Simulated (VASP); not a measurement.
# SiRu (relaxed from the CsCl structure, space group Pm-3m): computed properties

Method: r2SCAN meta-GGA, VASP's PBE PAW potentials (set 64) (plane waves; VASP).

For SiRu, the space group is Pm-3m (221), the cell is a = b = c = 2.915 Å, α = β = γ = 90.00° and the volume per atom is 12.39 Å³/atom. The band gap (over mesh and band path) comes out as none (metal, semimetal or under 0.01 eV) and the density is 8.66 g/cm³.

```
CELL_PARAMETERS angstrom
      2.91510     0.00000     0.00000
      0.00000     2.91510     0.00000
      0.00000     0.00000     2.91510
ATOMIC_POSITIONS crystal
  Ru 0.00000 0.00000 0.00000
  Si 0.50000 0.50000 0.50000
```

The structure was generated: SiRu was put into the CsCl type (Pm-3m), which need not be its known phase. It was relaxed first, which changed the volume by -7 %. Symmetry was kept, so distortions that lower it aren't found.
